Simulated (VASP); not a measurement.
NbN (relaxed from the rock salt structure, space group Fm-3m): computed properties

Method: r2SCAN meta-GGA, VASP's PBE PAW potentials (set 64) (plane waves; VASP).

```yaml
space_group: Fm-3m (225)
cell: a = b = c = 4.4105 Å, α = β = γ = 90.00°
volume_per_atom: 10.72 Å³/atom
band gap (over mesh and band path): none (metal, semimetal or under 0.01 eV)
density: 8.28 g/cm³
```

```yaml
crystal:
  lattice:
    - [0.00000, 2.20527, 2.20527]
    - [2.20527, 0.00000, 2.20527]
    - [2.20527, 2.20527, 0.00000]
  atoms:
    - { symbol: Nb, position: [0.00000, 0.00000, 0.00000] }
    - { symbol: N, position: [0.50000, 0.50000, 0.50000] }
```

The structure was generated: NbN was put into the rock salt type (Fm-3m), which need not be its known phase. It was relaxed first, which changed the volume by -34 %. Symmetry was kept, so distortions that lower it aren't found.
